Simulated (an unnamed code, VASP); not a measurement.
# Si7Ge3 (amorphous Si0.7Ge0.3): VASP beside the unnamed code, part 2 of 2

Wanted: the spread between two codes on one cell, functional and k mesh. Of the first pair: The structure shown is the start of the unnamed-code relaxation below; VASP solves that cell, so the two are compared at the walk's first step.

VASP 6.6.1 and the unnamed code.

So far. Step 3 (VASP: single point, PBE, start cell, pair 1): The run ends at a pressure of 0.58 GPa, with forces up to 0.19 eV/Å. Step 6 (VASP: single point, PBE, relaxed atoms in a fixed cell …): The run ends at a pressure of 0.56 GPa, with forces up to 0.030 eV/Å.

## Step 8: unnamed code: relaxation, PBE

Level of this step: the unnamed code beside VASP: Kohn-Sham DFT, plane waves, PBE (unnamed code).

The two programs are compared at the cell with which this relaxation starts, whose forces are those of its first step. The cell compared in this pair holds 2590.16 Å³, against 2564.52 Å³ for the pair before.

The structure compared here is the start of the unnamed-code relaxation; VASP solves that cell, so the two are compared at the walk's first step.

Input file input.yaml:

```yaml
crystal:
  lattice:
    - [13.56915, 0.27109, -0.01078]
    - [0.27304, 13.76419, 0.22096]
    - [-0.00857, 0.22085, 13.87737]
  atoms:
    - { symbol: Si, position: [0.05812, 0.00343, 0.48415] }
    - { symbol: Si, position: [0.50152, 0.31231, 0.39582] }
    - { symbol: Si, position: [0.18128, 0.32345, 0.65754] }
    - { symbol: Si, position: [0.59504, 0.05523, 0.44691] }
    - { symbol: Si, position: [0.00769, 0.9553, 0.78804] }
    - { symbol: Si, position: [0.26547, 0.66473, 0.89793] }
    - { symbol: Si, position: [0.35868, 0.01168, 0.59436] }
    - { symbol: Si, position: [0.76599, 0.10425, 0.432] }
    - { symbol: Si, position: [0.71712, 0.9522, 0.74147] }
    - { symbol: Si, position: [0.28067, 0.48902, 0.90312] }
    - { symbol: Si, position: [0.34598, 0.96519, 0.87532] }
    - { symbol: Si, position: [0.85741, 0.30306, 0.72249] }
    - { symbol: Si, position: [0.03826, 0.12116, 0.78152] }
    - { symbol: Si, position: [0.88331, 0.43894, 0.0053] }
    - { symbol: Si, position: [0.93425, 0.74857, 0.95694] }
    - { symbol: Si, position: [0.09401, 0.65624, 0.36153] }
    - { symbol: Si, position: [0.03585, 0.67146, 0.07934] }
    - { symbol: Si, position: [0.34002, 0.54592, 0.59031] }
    - { symbol: Si, position: [0.36757, 0.3797, 0.80267] }
    - { symbol: Si, position: [0.26334, 0.00866, 0.73356] }
    - { symbol: Si, position: [0.00573, 0.01161, 0.32246] }
    - { symbol: Si, position: [0.25264, 0.98105, 0.02186] }
    - { symbol: Si, position: [0.25245, 0.72068, 0.37981] }
    - { symbol: Si, position: [0.76498, 0.26186, 0.36164] }
    - { symbol: Si, position: [0.2538, 0.85296, 0.26619] }
    - { symbol: Si, position: [0.57049, 0.70497, 0.23459] }
    - { symbol: Si, position: [0.03306, 0.50842, 0.03159] }
    - { symbol: Si, position: [0.52704, 0.80244, 0.48029] }
    - { symbol: Si, position: [0.45022, 0.78545, 0.03115] }
    - { symbol: Si, position: [0.9796, 0.18908, 0.92263] }
[... 84 atom lines left out ...]
    - { symbol: Ge, position: [0.63894, 0.7981, 0.77971] }
    - { symbol: Ge, position: [0.65276, 0.40417, 0.36584] }
    - { symbol: Ge, position: [0.36709, 0.12858, 0.26396] }
    - { symbol: Ge, position: [0.92721, 0.51525, 0.51338] }
    - { symbol: Ge, position: [0.47622, 0.59676, 0.69146] }
    - { symbol: Ge, position: [0.20635, 0.17701, 0.76319] }
kpoints:
  mp_grid: { grid: [1, 1, 1] }
hamiltonian:
  xc: pbe
  pseudopotentials: { kind: paw, paw: { folder: soft_1 } }
scf:
  occupations: { method: gaussian, width: 0.05 }
output:
  forces: true
  eigenvalues: true
  stress: true
relax:
  f_tol: 0.05
  max_steps: 70
```

Command:

```sh
dft run input.yaml --threads 4 --pin off --max-ram 15872MiB --backend cpu --events-out ev --progress --plain --runs-dir out
```

Numbers of over 12 decimals in the logs are rounded to 6 here.

Log:

```text
[...]
Crystal: 120 atoms, lattice volume = 2590.162 Å³
Basis set: ecut = 420 eV, 50607 PW (Γ), exchange–correlation on 192×192×192 points (8 copies of the dense FFT grid, shifted against one another)
Bands: 540, of which v1, the nominal top of the filled ones, is band 420 counted from 1 (419 counted from 0)
Symmetry: 1 space group operations
[...]
k-points: 1
[...]
- { symbol: Ge, position: [0.288991, 0.484393, 0.314346] }
    - { symbol: Ge, position: [0.596447, 0.087126, 0.730140] }
    - { symbol: Ge, position: [0.676969, 0.834122, 0.956122] }
    - { symbol: Ge, position: [0.841678, 0.374540, 0.162080] }
    - { symbol: Ge, position: [0.443214, 0.349813, 0.155592] }
    - { symbol: Ge, position: [0.122424, 0.288388, 0.932056] }
[...]
- { symbol: Ge, position: [0.367192, 0.128686, 0.263692] }
    - { symbol: Ge, position: [0.929014, 0.516783, 0.514352] }
    - { symbol: Ge, position: [0.476483, 0.596080, 0.691511] }
    - { symbol: Ge, position: [0.206518, 0.177263, 0.762794] }
```

It took 81 s on 4 threads of Intel Xeon Platinum 8488C (Sapphire Rapids), shared host; peak memory 3.8 GiB.

## Step 9: VASP: single point, PBE, start cell, pair 3

The same cell, functional, mesh and smearing now go to VASP, with its own data sets.

Input file INCAR:

```
SYSTEM = Si7Ge3
PREC = Accurate
ENCUT = 410
EDIFF = 1E-06
NELM = 120
ISMEAR = 0
SIGMA = 0.05
LREAL = Auto
ALGO = Normal
GGA = PE
NBANDS = 512
LORBIT = 11
LWAVE = .FALSE.
LCHARG = .FALSE.
ISIF = 2
LASPH = .TRUE.
GGA_COMPAT = .FALSE.
EFERMI = MIDGAP
NCORE = 4
```

Input file POSCAR:

```
Si7Ge3
1.0
   13.5691500000      0.2710900000     -0.0107800000
    0.2730400000     13.7641900000      0.2209600000
   -0.0085700000      0.2208500000     13.8773700000
Si Ge
84 36
Direct
    0.0581180468      0.0034306136      0.4841528679
    0.5015213473      0.3123123417      0.3958169210
    0.1812803350      0.3234509015      0.6575370182
    0.5950372790      0.0552296692      0.4469082365
    0.0076878393      0.9553034102      0.7880382978
    0.2654697039      0.6647268270      0.8979283339
    0.3586815604      0.0116824969      0.5943622763
    0.7659903051      0.1042517227      0.4319998613
    0.7171168466      0.9521986747      0.7414684987
    0.2806673847      0.4890196348      0.9031229848
    0.3459807975      0.9651925254      0.8753215294
    0.8574113867      0.3030619423      0.7224912450
    0.0382571402      0.1211571615      0.7815199512
    0.8833122823      0.4389413856      0.0052988151
    0.9342523825      0.7485724928      0.9569368449
    0.0940087902      0.6562370069      0.3615318526
    0.0358493614      0.6714568386      0.0793393383
    0.3400213580      0.5459205248      0.5903091747
    0.3675694610      0.3797016524      0.8026710768
    0.2633416242      0.0086603955      0.7335630038
    0.0057330729      0.0116120558      0.3224599476
    0.2526408021      0.9810518431      0.0218593475
    0.2524535747      0.7206803355      0.3798111546
    0.7649780353      0.2618573500      0.3616381536
    0.2538028540      0.8529603084      0.2661935140
    0.5704871335      0.7049697541      0.2345890997
    0.0330567724      0.5084179677      0.0315921762
    0.5270424141      0.8024411050      0.4802908714
    0.4502203867      0.7854490495      0.0311514757
    0.9796029725      0.1890831612      0.9226301745
[... 84 atom lines left out ...]
    0.6389397337      0.7980993161      0.7797111229
    0.6527587355      0.4041681580      0.3658425006
    0.3670867227      0.1285793992      0.2639582494
    0.9272074150      0.5152474396      0.5133787037
    0.4762189958      0.5967581391      0.6914619962
    0.2063511391      0.1770107131      0.7631930386
```

Input file KPOINTS:

```
Automatic mesh
0
Gamma
1 1 1
0 0 0
```

Potentials, in the order of the species: Si and Ge_d (PBE family, release 64).

Command:

```sh
mpirun -np 16 vasp_gam
```

Log:

```text
[... set-up lines as in an earlier step ...]
 entering main loop
       N       E                     dE             d eps       ncg     rms          rms(c)
DAV:   1     0.150209872865E+05    0.15021E+05   -0.26733E+05  1216   0.295E+03
DAV:   2     0.279507320529E+04   -0.12226E+05   -0.11838E+05  1024   0.790E+02
DAV:   3    -0.144822124810E+03   -0.29399E+04   -0.27513E+04  1168   0.243E+02
DAV:   4    -0.578899184491E+03   -0.43408E+03   -0.41427E+03  1272   0.957E+01
[...]
DAV:  17    -0.593860855442E+03   -0.37134E-05   -0.93346E-06  1096   0.166E-02    0.246E-03
DAV:  18    -0.593860857086E+03   -0.16438E-05   -0.52711E-06   960   0.555E-03    0.149E-03
DAV:  19    -0.593860857384E+03   -0.29813E-06   -0.10681E-06   760   0.430E-03
   1 F= -.59386086E+03 E0= -.59386022E+03  d E =-.126834E-02
```

Parts of OUTCAR (step 9):

```text
  FREE ENERGIE OF THE ION-ELECTRON SYSTEM (eV)
  ---------------------------------------------------
  free  energy   TOTEN  =      -593.8608573837 eV

  energy  without entropy=     -593.8595890401  energy(sigma->0) =     -593.86022321
```

The run ends at a pressure of -0.16 GPa, with forces up to 0.28 eV/Å.

## Step 10: Side by side

Forces on 8 of the 120 atoms, those with the largest forces and the largest differences (eV/Å; atoms numbered as in POSCAR):

```
 atom        unnamed x, y, z           VASP x, y, z
 Si14   0.184, -0.045, 0.105   0.183, -0.045, 0.108
 Si30   0.262, -0.027, 0.076   0.265, -0.018, 0.076
 Si31  -0.221, 0.130, -0.016  -0.218, 0.124, -0.010
 Si77    0.158, 0.076, 0.127    0.154, 0.077, 0.124
 Si81   -0.033, 0.235, 0.014   -0.033, 0.235, 0.015
 Ge99  0.058, -0.080, -0.188  0.056, -0.082, -0.185
Ge117   0.029, -0.010, 0.011   0.030, -0.020, 0.008
Ge118    0.138, 0.101, 0.138    0.141, 0.099, 0.135
```

The forces differ by 2.6 meV/Å r.m.s., which is 3.2 % of the r.m.s. force of 0.081 eV/Å (both taken over all components).

## Step 11: Results

| Quantity | Value |
| --- | --- |
| r.m.s. force difference (single point, PBE, start cell, pair 1) | 2.6 meV/Å |
| difference in gap on the k mesh (single point, PBE, relaxed atoms in a fixed cell, pair 2) | -7.0e-5 eV |
| r.m.s. force difference (single point, PBE, start cell, pair 3) | 2.6 meV/Å |

In words: The r.m.s. force difference is 2.6 meV/Å (single point, PBE, start cell, pair 1), within the 12 meV/Å picked in this series as the mark of a large difference. 1 further pair of this series is not shown here. How closely two codes agree says nothing of how well the functional describes the real material.

[Lines on the potential files, build, host, timing and source positions are cut from VASP's logs without a mark.]

[Logs are printed without paths, hosts, clocks, repeated set-up lines and the standing remarks that a program may print on its own settings, such as how far it seeks lower states.]

[Hosts, paths, dates, database ids (printed as entryN), source tags and the programs' standing remarks are cut or masked in the printed files.]

[VASP runs that did not converge can be left out without a line of their own.]
